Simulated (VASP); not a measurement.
Consider the following.

```xyz
1
Lattice="-2.3174 2.3174 2.3174 2.3174 -2.3174 2.3174 2.3174 2.3174 -2.3174" Properties=species:S:1:pos:R:3 pbc="T T T"
Rb     0.0000     0.0000     0.0000
```

These are PBE GGA, VASP's PBE PAW potentials (set 64) (plane waves; VASP) values and carry that method's errors. Run with 500 eV cut-off, 11×11×11 Γ-centred mesh, first-order Methfessel-Paxton smearing of 0.10 eV, potentials Rb_sv.

Energy and stress use the plane-wave basis of the starting cell.

### Question
The ions, cell shape and volume at an external pressure of 10.0 GPa are relaxed. Give the cell that the relaxation ends in.

### Answer

```xyz
1
Lattice="-2.1503 2.1503 2.1503 2.1503 -2.1503 2.1503 2.1503 2.1503 -2.1503" Properties=species:S:1:pos:R:3 pbc="T T T"
Rb     0.0000     0.0000     0.0000
```
Space group Im-3m (229), at a tolerance of 0.03 Å.

### Question
How do energy and volume change from the first to the last step?

### Answer
The energy (σ→0) changes by +449.1 meV/atom and the volume by -20.1 %, in 3 ionic steps.

```csv
step,E(σ→0) (eV),max force (eV/Å),pressure (GPa),volume (Å³)
1,-0.5320,0.000,4.97,49.78
2,-0.0558,0.000,10.33,39.34
3,-0.0829,0.000,10.04,39.77
```

The compound is Rb in the bcc structure. This run relaxes it under an external pressure of 10 GPa, at which real Rb is fcc, so the bcc cell isn't the stable phase there. Symmetry was kept, so distortions that lower it aren't found.
